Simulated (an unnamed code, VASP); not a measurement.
**HfTe2: VASP beside the unnamed code**

Wanted: the spread between two codes on one cell, functional and k mesh. The cell is taken from a series of runs on this material, whose earlier steps may have relaxed, scaled, displaced or heated it; both programs get it as it stands.

Method: plane waves, with VASP 6.6.1 beside it; PBEsol, in the unnamed code.

## (1) The starting structure

The cell holds 3 atoms: 1 Hf and 2 Te. Its edges and angles: a = 3.880 Å, b = 3.909 Å, c = 30.424 Å, α = 90.0°, β = 90.0°, γ = 119.8°. Vacuum lies along c.

Structure file:

```xyz
3
Lattice="3.8803 0.0000 0.0000 -1.9401 3.3940 0.0000 0.0000 0.0000 30.4240" Properties=species:S:1:pos:R:3
Hf    0.0000    0.0000   10.0000
Te    0.0000    2.2562   11.7722
Te    1.9401    1.1378    8.2278
```

## (2) VASP: zone-centre phonons, PBEsol

Second derivatives magnify differences that forces hide, and they need a tight electronic threshold.

Lines of VASP's logs that name or quote its potential files are left out.

INCAR

```
SYSTEM = HfTe2
PREC = Accurate
ENCUT = 500
EDIFF = 1E-08
NELM = 120
ISMEAR = 1
SIGMA = 0.2
LREAL = .FALSE.
ALGO = Normal
GGA = PS
NBANDS = 17
LASPH = .TRUE.
LORBIT = 11
LWAVE = .FALSE.
LCHARG = .FALSE.
ISIF = 2
IBRION = 8
GGA_COMPAT = .FALSE.
NELMDL = -8
KPAR = 2
```

POSCAR

```
HfTe2
1.0
    3.8802843735      0.0000000000      0.0000000000
   -1.9401421868      3.3940290898      0.0000000000
    0.0000000000      0.0000000000     30.4240000000
Hf Te
1 2
Direct
    0.0000000000      0.0000000000      0.3286878780
    0.3323814619      0.6647629238      0.3869394208
    0.6676185381      0.3352370762      0.2704363352
```

KPOINTS

```
Automatic mesh
0
Gamma
12 12 1
0 0 0
```

Potentials, in the order of the species: Hf_pv and Te (PBE family, release 64).

On the command line:

```
$ mpirun -np 2 vasp_std
```

Numbers of over 12 decimals in the logs are rounded to 6 here.

Output:

```text
[banner, memory and clock lines left out]
running    2 mpi-ranks, on    1 nodes
 distrk:  each k-point on    1 cores,    2 groups
 distr:  one band on    1 cores,    1 groups

 POSCAR found type information on POSCAR HfTe
 POSCAR found :  2 types and       3 ions
|                                                                             |
|               ----> ADVICE to this user running VASP <----                  |
|                                                                             |
|     You enforced a specific xc type in the INCAR file but a different       |
|     [... a line on the potential file left out ...]
|     I HOPE YOU KNOW WHAT YOU ARE DOING!                                     |
|                                                                             |

 LDA part: xc-table for (Slater+PW92), standard interpolation
 POSCAR, INCAR and KPOINTS ok, starting setup
 FFT: planning ... GRIDC
 FFT: planning ... GRID_SOFT
 FFT: planning ... GRID
 WAVECAR not read
 entering main loop
       N       E                     dE             d eps       ncg     rms          rms(c)
DAV:   1     0.930793730039E+02    0.93079E+02   -0.85178E+03  1822   0.861E+02
DAV:   2    -0.113188292272E+02   -0.10440E+03   -0.10240E+03  1957   0.148E+02
DAV:   3    -0.205688545331E+02   -0.92500E+01   -0.92166E+01  2149   0.439E+01
DAV:   4    -0.208032157468E+02   -0.23436E+00   -0.23410E+00  2392   0.779E+00
DAV:   5    -0.208059819437E+02   -0.27662E-02   -0.27658E-02  2370   0.885E-01
DAV:   6    -0.208060429999E+02   -0.61056E-04   -0.61055E-04  2411   0.911E-02
DAV:   7    -0.208060442428E+02   -0.12429E-05   -0.12429E-05  2363   0.145E-02
DAV:   8    -0.208060442758E+02   -0.33036E-07   -0.32857E-07  2404   0.184E-03    0.445E+01
DAV:   9    -0.199974044180E+02    0.80864E+00   -0.26694E+00  1611   0.703E+00    0.311E+01
DAV:  10    -0.199309817537E+02    0.66423E-01   -0.15547E+00  1884   0.629E+00    0.894E+00
DAV:  11    -0.198671090498E+02    0.63873E-01   -0.28511E-01  1826   0.253E+00    0.818E-01
DAV:  12    -0.198650393092E+02    0.20697E-02   -0.28611E-02  2099   0.840E-01    0.853E-01
DAV:  13    -0.198644107162E+02    0.62859E-03   -0.56435E-03  2016   0.368E-01    0.311E-01
DAV:  14    -0.198644805964E+02   -0.69880E-04   -0.56407E-04  1893   0.118E-01    0.183E-01
[...]
DAV:  23    -0.198651517845E+02   -0.73270E-05   -0.15707E-07  1782   0.952E-04    0.928E-04
DAV:  24    -0.198651560229E+02   -0.42384E-05   -0.11149E-07  1779   0.696E-04    0.401E-04
DAV:  25    -0.198651581693E+02   -0.21465E-05   -0.25915E-08  1711   0.459E-04    0.415E-04
DAV:  26    -0.198651590265E+02   -0.85717E-06   -0.16950E-08  1531   0.271E-04    0.389E-04
DAV:  27    -0.198651593769E+02   -0.35038E-06   -0.25304E-09  1526   0.151E-04    0.147E-04
DAV:  28    -0.198651594157E+02   -0.38866E-07    0.51213E-10  1691   0.458E-05    0.850E-05
DAV:  29    -0.198651594452E+02   -0.29464E-07    0.56249E-10  1332   0.346E-05    0.472E-05
DAV:  30    -0.198651594542E+02   -0.90101E-08    0.66150E-10  1277   0.162E-05
   1 F= -.19865159E+02 E0= -.19864193E+02  d E =-.289916E-02
 Linear response reoptimize wavefunctions to high precision
DAV:   1    -0.198651594567E+02   -0.24984E-08    0.66608E-10  1355   0.958E-06
DAV:   2    -0.198651594567E+02    0.45475E-11    0.67357E-10   926   0.392E-06
 Linear response DOF=           6
 Linear response progress:
  Degree of freedom:   1/  6
       N       E                     dE             d eps       ncg     rms          rms(c)
RMM:   1    -0.215109451513E+00   -0.21511E+00    0.47990E+00  1595   0.132E+01
RMM:   2    -0.224185661781E+00   -0.90762E-02   -0.39848E-02  2254   0.126E+00    0.432E-01
RMM:   3    -0.223800504835E+00    0.38516E-03   -0.22532E-03  3123   0.229E-01    0.130E-01
RMM:   4    -0.223503911500E+00    0.29659E-03   -0.19928E-04  3185   0.683E-02    0.113E-01
RMM:   5    -0.223168559814E+00    0.33535E-03   -0.44284E-05  2947   0.416E-02    0.102E-02
RMM:   6    -0.223133718509E+00    0.34841E-04   -0.50574E-06  3400   0.127E-02    0.227E-03
RMM:   7    -0.223140872872E+00   -0.71544E-05   -0.52096E-07  3099   0.425E-03    0.358E-03
RMM:   8    -0.223140496187E+00    0.37669E-06    0.28604E-07  3398   0.143E-03    0.209E-03
RMM:   9    -0.223140020297E+00    0.47589E-06    0.14768E-06  3364   0.556E-04    0.379E-04
RMM:  10    -0.223139736878E+00    0.28342E-06    0.85960E-07  3492   0.230E-04    0.426E-04
RMM:  11    -0.223139668970E+00    0.67908E-07    0.58659E-07  3530   0.106E-04    0.785E-05
RMM:  12    -0.223139581419E+00    0.87551E-07    0.41209E-07  3502   0.617E-05    0.888E-05
RMM:  13    -0.223139577307E+00    0.41122E-08    0.18887E-07  3379   0.361E-05    0.216E-05
RMM:  14    -0.223139568002E+00    0.93052E-08    0.12414E-07  3381   0.224E-05    0.169E-05
RMM:  15    -0.223139530203E+00    0.37799E-07    0.75586E-08  3388   0.175E-05    0.190E-05
RMM:  16    -0.223139535431E+00   -0.52275E-08    0.44370E-08  2780   0.118E-05    0.321E-06
 first order change of Fermi-energy   0.13807E-02
 force on displaced ion       1 direction 1 :  -3.832   0.000   0.000
 Linear response progress:
  Degree of freedom:   2/  6
       N       E                     dE             d eps       ncg     rms          rms(c)
RMM:   1    -0.215364466485E+00   -0.21536E+00    0.47905E+00  1590   0.132E+01
[...]
RMM:   4    -0.267458250850E+00    0.32684E-03   -0.30519E-04  3295   0.852E-02    0.151E-01
RMM:   5    -0.267061910236E+00    0.39634E-03   -0.10533E-04  2987   0.551E-02    0.236E-02
RMM:   6    -0.267020776182E+00    0.41134E-04   -0.22787E-05  3352   0.207E-02    0.907E-03
RMM:   7    -0.267031388294E+00   -0.10612E-04   -0.94409E-06  3321   0.800E-03    0.625E-03
RMM:   8    -0.267047050029E+00   -0.15662E-04   -0.20313E-06  3261   0.605E-03    0.212E-03
RMM:   9    -0.267046550089E+00    0.49994E-06    0.85805E-06  3204   0.286E-03    0.114E-03
RMM:  10    -0.267045210559E+00    0.13395E-05    0.90497E-06  3136   0.195E-03    0.648E-04
RMM:  11    -0.267045355721E+00   -0.14516E-06    0.52161E-06  3403   0.104E-03    0.465E-04
RMM:  12    -0.267044954581E+00    0.40114E-06    0.39541E-06  3014   0.685E-04    0.195E-04
RMM:  13    -0.267044344697E+00    0.60988E-06    0.25806E-06  3042   0.528E-04    0.249E-04
RMM:  14    -0.267044472237E+00   -0.12754E-06    0.15154E-06  3120   0.284E-04    0.146E-04
RMM:  15    -0.267044428896E+00    0.43341E-07    0.97516E-07  2993   0.197E-04    0.121E-04
RMM:  16    -0.267044431837E+00   -0.29410E-08    0.61143E-07  3038   0.159E-04    0.448E-05
RMM:  17    -0.267044411884E+00    0.19953E-07    0.35299E-07  3169   0.104E-04    0.994E-05
RMM:  18    -0.267044407992E+00    0.38916E-08    0.26453E-07  3232   0.641E-05    0.452E-05
RMM:  19    -0.267044392575E+00    0.15418E-07    0.18169E-07  3121   0.471E-05    0.288E-05
RMM:  20    -0.267044372461E+00    0.20113E-07    0.10704E-07  3317   0.286E-05    0.156E-05
RMM:  21    -0.267044365849E+00    0.66128E-08    0.73499E-08  3165   0.185E-05    0.757E-06
 first order change of Fermi-energy  -0.35498E-03
 force on displaced ion       1 direction 3 :  -0.000   0.150 -12.574
 Linear response progress:
  Degree of freedom:   4/  6
       N       E                     dE             d eps       ncg     rms          rms(c)
RMM:   1    -0.427212795471E-01   -0.42721E-01    0.46294E-02  6154   0.102E+00
RMM:   2    -0.434281046874E-01   -0.70683E-03   -0.22676E-03  4779   0.247E-01    0.277E-01
RMM:   3    -0.435294331687E-01   -0.10133E-03   -0.27454E-04  4456   0.896E-02    0.173E-01
RMM:   4    -0.437185727859E-01   -0.18914E-03   -0.88170E-05  4420   0.515E-02    0.121E-02
RMM:   5    -0.437056900276E-01    0.12883E-04   -0.56319E-06  4631   0.135E-02    0.695E-03
RMM:   6    -0.436922623210E-01    0.13428E-04   -0.92161E-07  4630   0.539E-03    0.289E-03
RMM:   7    -0.436915413276E-01    0.72099E-06   -0.79042E-08  4914   0.155E-03    0.208E-03
RMM:   8    -0.436901909459E-01    0.13504E-05   -0.48526E-09  4669   0.555E-04    0.604E-04
RMM:   9    -0.436905311274E-01   -0.34018E-06   -0.86160E-09  4894   0.201E-04    0.342E-04
RMM:  10    -0.436905514859E-01   -0.20359E-07    0.34570E-09  4891   0.763E-05    0.833E-05
RMM:  11    -0.436905383891E-01    0.13097E-07    0.27319E-09  4929   0.267E-05    0.319E-05
RMM:  12    -0.436905097361E-01    0.28653E-07   -0.29474E-09  4645   0.129E-05    0.385E-06
RMM:  13    -0.436905071441E-01    0.25920E-08    0.10537E-09  5040   0.654E-06    0.103E-06
 first order change of Fermi-energy  -0.67868E-03
 force on displaced ion       2 direction 1 :  -3.354   0.004  -0.000
 Linear response progress:
  Degree of freedom:   5/  6
       N       E                     dE             d eps       ncg     rms          rms(c)
RMM:   1    -0.429614639933E-01   -0.42961E-01    0.46844E-02  3568   0.102E+00
RMM:   2    -0.436511818121E-01   -0.68972E-03   -0.22974E-03  2748   0.248E-01    0.279E-01
RMM:   3    -0.437502684083E-01   -0.99087E-04   -0.27708E-04  2549   0.906E-02    0.175E-01
RMM:   4    -0.439417822213E-01   -0.19151E-03   -0.88824E-05  2553   0.521E-02    0.128E-02
RMM:   5    -0.439298316076E-01    0.11951E-04   -0.54567E-06  2713   0.134E-02    0.702E-03
RMM:   6    -0.439164045250E-01    0.13427E-04   -0.90925E-07  2685   0.535E-03    0.287E-03
RMM:   7    -0.439152653440E-01    0.11392E-05   -0.81085E-08  2851   0.151E-03    0.207E-03
RMM:   8    -0.439140525859E-01    0.12128E-05   -0.11790E-08  2758   0.541E-04    0.565E-04
RMM:   9    -0.439143293325E-01   -0.27675E-06    0.11139E-08  2831   0.188E-04    0.242E-04
RMM:  10    -0.439144329108E-01   -0.10358E-06   -0.85237E-11  2811   0.798E-05    0.357E-05
RMM:  11    -0.439144023466E-01    0.30564E-07    0.78959E-09  2912   0.247E-05    0.138E-05
RMM:  12    -0.439143807248E-01    0.21622E-07    0.74540E-10  2732   0.102E-05    0.685E-06
RMM:  13    -0.439143804277E-01    0.29717E-09   -0.44882E-09  2717   0.561E-06    0.314E-06
 first order change of Fermi-energy   0.14601E-01
 force on displaced ion       2 direction 2 :   0.000  -3.375   0.067
 Linear response progress:
  Degree of freedom:   6/  6
       N       E                     dE             d eps       ncg     rms          rms(c)
RMM:   1    -0.782056650512E-01   -0.78206E-01    0.66762E-02  3571   0.108E+00
RMM:   2    -0.781828605163E-01    0.22805E-04   -0.24424E-03  2788   0.255E-01    0.439E-01
RMM:   3    -0.780932054716E-01    0.89655E-04   -0.40980E-04  2560   0.101E-01    0.248E-01
RMM:   4    -0.781272396553E-01   -0.34034E-04   -0.82726E-05  2564   0.455E-02    0.585E-02
RMM:   5    -0.781292554464E-01   -0.20158E-05   -0.15023E-05  2522   0.200E-02    0.132E-02
RMM:   6    -0.781159940017E-01    0.13261E-04   -0.15887E-06  2634   0.707E-03    0.740E-03
RMM:   7    -0.781097878189E-01    0.62062E-05   -0.33208E-07  2751   0.318E-03    0.302E-03
RMM:   8    -0.781151642570E-01   -0.53764E-05   -0.17863E-07  2640   0.164E-03    0.258E-03
RMM:   9    -0.781160389909E-01   -0.87473E-06   -0.29035E-08  2760   0.589E-04    0.606E-04
RMM:  10    -0.781155654905E-01    0.47350E-06    0.27660E-09  2691   0.337E-04    0.585E-04
RMM:  11    -0.781165026032E-01   -0.93711E-06   -0.12427E-08  2751   0.285E-04    0.245E-04
RMM:  12    -0.781166699353E-01   -0.16733E-06   -0.15481E-09  2714   0.833E-05    0.156E-04
RMM:  13    -0.781173899473E-01   -0.72001E-06   -0.18565E-08  2834   0.246E-04    0.254E-04
RMM:  14    -0.781174223034E-01   -0.32356E-07   -0.26387E-09  2797   0.535E-05    0.155E-04
RMM:  15    -0.781174818369E-01   -0.59533E-07   -0.67994E-09  2850   0.728E-05    0.232E-05
RMM:  16    -0.781174995745E-01   -0.17738E-07   -0.99562E-10  2803   0.214E-05    0.451E-05
RMM:  17    -0.781174913234E-01    0.82511E-08    0.14948E-09  2725   0.318E-05    0.131E-05
 first order change of Fermi-energy   0.13066E+00
 force on displaced ion       2 direction 3 :  -0.000   0.077  -7.819
 Linear response finished
```

Parts of OUTCAR (step 2):

```text
ion  position               nearest neighbor table
   1  0.000  0.000  0.329-   3 2.86   2 2.86   3 2.86   2 2.86   3 2.87   2 2.87
   2  0.332  0.665  0.387-   1 2.86   1 2.86   1 2.87
   3  0.668  0.335  0.270-   1 2.86   1 2.86   1 2.87

  LATTYP: Found a base centered orthorhombic cell.
 ALAT       =     3.8802843735
 B/A-ratio  =     1.7493713157
 C/A-ratio  =     7.8406624545

 Subroutine GETGRP returns: Found  4 space group operations
 (whereof  2 operations were pure point group operations)

The static configuration has the point symmetry C_1h.
 The point group associated with its full space group is C_2h.

 Found     43 irreducible k-points:

   k-points           NKPTS =     43   k-points in BZ     NKDIM =     43   number of bands    NBANDS=     17

   dimension x,y,z NGX =    28 NGY =   30 NGZ =  224
   dimension x,y,z NGXF=    56 NGYF=   60 NGZF=  448

   ENCUT  =  500.0 eV  36.75 Ry    6.06 a.u.   7.07  7.13 55.47*2*pi/ulx,y,z

   NELECT =      22.0000    total number of electrons

 k-points in reciprocal lattice and weights: Automatic mesh
   0.00000000  0.00000000  0.00000000       0.007
   0.08333333  0.00000000  0.00000000       0.028
   0.16666667  0.00000000  0.00000000       0.028
   0.25000000  0.00000000  0.00000000       0.028
   0.33333333  0.00000000  0.00000000       0.028
   0.41666667  0.00000000  0.00000000       0.028
   0.50000000  0.00000000  0.00000000       0.014
   0.00000000  0.08333333  0.00000000       0.014
   0.08333333  0.08333333  0.00000000       0.028
[...]
0.16666667  0.41666667  0.00000000       0.014
   0.00000000  0.50000000  0.00000000       0.007

 average (electrostatic) potential at core
       1 -45.4199       2 -96.2434       3 -96.2434

  Total       -0.1132242     -0.4291425     -0.0496359      0.0000000     -0.0008313      0.0000000
  in kB       -0.4527459     -1.7159975     -0.1984776      0.0000000     -0.0033239      0.0000000
  external PRESSURE =      -0.7890737 kB  Pullay stress =       0.0000000 kB

  energy-cutoff  :      500.00
  volume of cell :      400.68
      direct lattice vectors                 reciprocal lattice vectors
     3.880284373  0.000000000  0.000000000     0.257713070  0.147317535  0.000000000
    -1.940142187  3.394029090  0.000000000     0.000000000  0.294635070  0.000000000
     0.000000000  0.000000000 30.424000000     0.000000000  0.000000000  0.032868788

 POSITION                                       TOTAL-FORCE (eV/Angst)
 -----------------------------------------------------------------------------------
      0.00000      0.00000     10.00000         0.000000      0.000000     -0.000000
     -0.00000      2.25622     11.77224         0.000000     -0.000117     -0.012008
      1.94014      1.13780      8.22776        -0.000000      0.000117      0.012008
 -----------------------------------------------------------------------------------
    total drift:                                0.000000     -0.000000      0.000012

 Eigenvectors and eigenvalues of the dynamical matrix
 ----------------------------------------------------

   1 f  =    5.409895 THz    33.991374 2PiTHz  180.454681 cm-1    22.373519 meV
             X         Y         Z           dx          dy          dz
      0.000000  0.000000 10.000000    -0.000000    0.013163   -0.766973
     -0.000000  2.256225 11.772245     0.000000   -0.007455    0.453579
      1.940142  1.137804  8.227755     0.000000   -0.007455    0.453579

   2 f  =    4.232015 THz    26.590532 2PiTHz  141.164814 cm-1    17.502198 meV
             X         Y         Z           dx          dy          dz
      0.000000  0.000000 10.000000     0.000000    0.000000   -0.000000
     -0.000000  2.256225 11.772245     0.000000   -0.011533    0.707013
      1.940142  1.137804  8.227755    -0.000000    0.011533   -0.707013

   3 f  =    3.032160 THz    19.051624 2PiTHz  101.141974 cm-1    12.540001 meV
             X         Y         Z           dx          dy          dz
      0.000000  0.000000 10.000000    -0.000000    0.000000    0.000000
     -0.000000  2.256225 11.772245     0.707107   -0.000000   -0.000000
      1.940142  1.137804  8.227755    -0.707107    0.000000    0.000000

   4 f  =    3.025214 THz    19.007978 2PiTHz  100.910266 cm-1    12.511273 meV
             X         Y         Z           dx          dy          dz
      0.000000  0.000000 10.000000     0.000000    0.000000    0.000000
     -0.000000  2.256225 11.772245     0.000000    0.707013    0.011533
      1.940142  1.137804  8.227755    -0.000000   -0.707013   -0.011533

   5 f  =    3.021448 THz    18.984317 2PiTHz  100.784653 cm-1    12.495699 meV
             X         Y         Z           dx          dy          dz
      0.000000  0.000000 10.000000     0.000000   -0.765958   -0.012884
     -0.000000  2.256225 11.772245    -0.000000    0.454436    0.007690
      1.940142  1.137804  8.227755    -0.000000    0.454436    0.007690

   6 f  =    2.983339 THz    18.744874 2PiTHz   99.513489 cm-1    12.338095 meV
             X         Y         Z           dx          dy          dz
      0.000000  0.000000 10.000000    -0.767773   -0.000000   -0.000000
     -0.000000  2.256225 11.772245     0.453059    0.000000    0.000000
      1.940142  1.137804  8.227755     0.453059    0.000000    0.000000

   7 f/i=    0.000035 THz     0.000219 2PiTHz    0.001160 cm-1     0.000144 meV
             X         Y         Z           dx          dy          dz
      0.000000  0.000000 10.000000     0.000000    0.032311   -0.640721
     -0.000000  2.256225 11.772245     0.000000    0.027315   -0.541729
      1.940142  1.137804  8.227755     0.000000    0.027315   -0.541729

   8 f/i=    0.003144 THz     0.019756 2PiTHz    0.104882 cm-1     0.013004 meV
             X         Y         Z           dx          dy          dz
      0.000000  0.000000 10.000000     0.640722    0.000000    0.000000
     -0.000000  2.256225 11.772245     0.542898    0.000000    0.000000
      1.940142  1.137804  8.227755     0.542898    0.000000    0.000000

   9 f/i=    0.005225 THz     0.032830 2PiTHz    0.174291 cm-1     0.021609 meV
             X         Y         Z           dx          dy          dz
      0.000000  0.000000 10.000000    -0.000000    0.641943    0.032603
     -0.000000  2.256225 11.772245    -0.000000    0.541005    0.027142
      1.940142  1.137804  8.227755    -0.000000    0.541005    0.027142

 ELASTIC MODULI CONTR FROM IONIC RELAXATION (kBar)
 Direction    XX          YY          ZZ          XY          YZ          ZX
 --------------------------------------------------------------------------------
 XX         -79.7190    -49.3441   -122.1436      0.0000     46.0183     -0.0000
 YY         -49.3441    -81.9032   -125.0447      0.0000    -42.9095      0.0000
 ZZ        -122.1436   -125.0447   -234.7386      0.0000      1.7829     -0.0000
 XY           0.0000      0.0000      0.0000    -19.5318      0.0000     45.9774
 YZ          46.0183    -42.9095      1.7829      0.0000   -125.8052      0.0000
 ZX          -0.0000      0.0000     -0.0000     45.9774      0.0000   -108.2301
 --------------------------------------------------------------------------------
```

[end of part 1 of 2]

[Lines on the potential files, build, host, timing and source positions are cut from VASP's logs without a mark.]

[Logs are printed without paths, hosts, clocks, repeated set-up lines and the standing remarks that a program may print on its own settings, such as how far it seeks lower states.]

[Hosts, paths, dates, database ids (printed as entryN), source tags and the programs' standing remarks are cut or masked in the printed files.]

[VASP runs that did not converge can be left out without a line of their own.]
